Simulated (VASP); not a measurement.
Output of a VASP run:

**OSZICAR**
```
       N       E                     dE             d eps       ncg     rms          rms(c)
DAV:   1     0.104890247614E+03    0.10489E+03   -0.87674E+03  2518   0.118E+03
DAV:   2    -0.203071349194E+01   -0.10692E+03   -0.10227E+03  2875   0.287E+02
DAV:   3    -0.666236076467E+01   -0.46316E+01   -0.46194E+01  2880   0.623E+01
DAV:   4    -0.669706091830E+01   -0.34700E-01   -0.34693E-01  2830   0.535E+00
DAV:   5    -0.669757187743E+01   -0.51096E-03   -0.51095E-03  2935   0.634E-01    0.764E+00
DAV:   6    -0.616206801976E+01    0.53550E+00   -0.10729E+00  3447   0.138E+01    0.611E+00
DAV:   7    -0.614458578344E+01    0.17482E-01   -0.20291E-01  2620   0.361E+00    0.309E+00
DAV:   8    -0.614477761151E+01   -0.19183E-03   -0.19197E-02  2680   0.208E+00    0.277E-01
DAV:   9    -0.614460236431E+01    0.17525E-03   -0.25988E-03  2905   0.827E-01    0.709E-02
DAV:  10    -0.614476873674E+01   -0.16637E-03   -0.29569E-04  2590   0.172E-01    0.814E-02
DAV:  11    -0.614485643173E+01   -0.87695E-04   -0.13435E-04  2583   0.125E-01    0.164E-02
DAV:  12    -0.614484468995E+01    0.11742E-04   -0.45765E-05  3158   0.979E-02    0.841E-03
DAV:  13    -0.614484598170E+01   -0.12918E-05   -0.49657E-06  2565   0.160E-02    0.645E-03
DAV:  14    -0.614484583409E+01    0.14762E-06   -0.17533E-07  2485   0.333E-03    0.386E-03
DAV:  15    -0.614484578310E+01    0.50983E-07   -0.99106E-08  1815   0.256E-03
   1 F= -.61448458E+01 E0= -.61448458E+01  d E =-.578906E-16
```

OUTCAR:
```
------------------------ aborting loop because EDIFF is reached ----------------------------------------
  FORCE on cell =-STRESS in cart. coord.  units (eV):
  Direction    XX          YY          ZZ          XY          YZ          ZX
  --------------------------------------------------------------------------------------
  Total        0.1396833      0.1406774      0.1406774      0.0000000      0.2281420      0.0000000
  in kB        4.3126727      4.3433661      4.3433661      0.0000000      7.0438060      0.0000000
  external PRESSURE =       4.3331350 kB  Pullay stress =       0.0000000 kB
  volume of cell :       51.89
      direct lattice vectors                 reciprocal lattice vectors
     0.000000000  2.938313625  2.938313625    -0.168889391  0.170165634  0.170165634
     2.960517507 -0.022203881  2.960517507     0.168889391 -0.167632150  0.167632150
     2.960517507  2.960517507 -0.022203881     0.168889391  0.167632150 -0.167632150
  FREE ENERGIE OF THE ION-ELECTRON SYSTEM (eV)
  ---------------------------------------------------
  free  energy   TOTEN  =        -6.1448457831 eV

  energy  without entropy=       -6.1448457831  energy(sigma->0) =       -6.14484578
```
(Selected blocks of OUTCAR.)

### POSCAR
```
CdS
1
    0.0000000000     2.9383136252     2.9383136252
    2.9605175065    -0.0222038813     2.9605175065
    2.9605175065     2.9605175065    -0.0222038813
Cd S
1 1
Direct
  0.0000000000   0.0000000000   0.0000000000
  0.2500000000   0.2500000000   0.2500000000
```

Problem. Reconstruct the remaining input files.

Solution. This is not unique; one that fits is the input of the run itself, PBE GGA, plane waves, VASP's PBE PAW potentials (set 64).

### INCAR
```
SYSTEM = CdS
PREC = Accurate
ENCUT = 480
EDIFF = 1E-7
NELM = 100
ALGO = Normal
LREAL = .FALSE.
LASPH = .TRUE.
ISMEAR = 0
SIGMA = 0.05
GGA = PE
LMAXMIX = 4
LWAVE = .FALSE.
LCHARG = .FALSE.
ISIF = 2
```

KPOINTS:
```
Automatic mesh
0
gamma
8 8 8
```

POTCAR, in this order: Cd S (PBE.64 set). Program: vasp_std.

The compound is CdS in the zinc blende structure, a metastable form; wurtzite is the usual one. This cell was strained or had an atom moved on purpose.
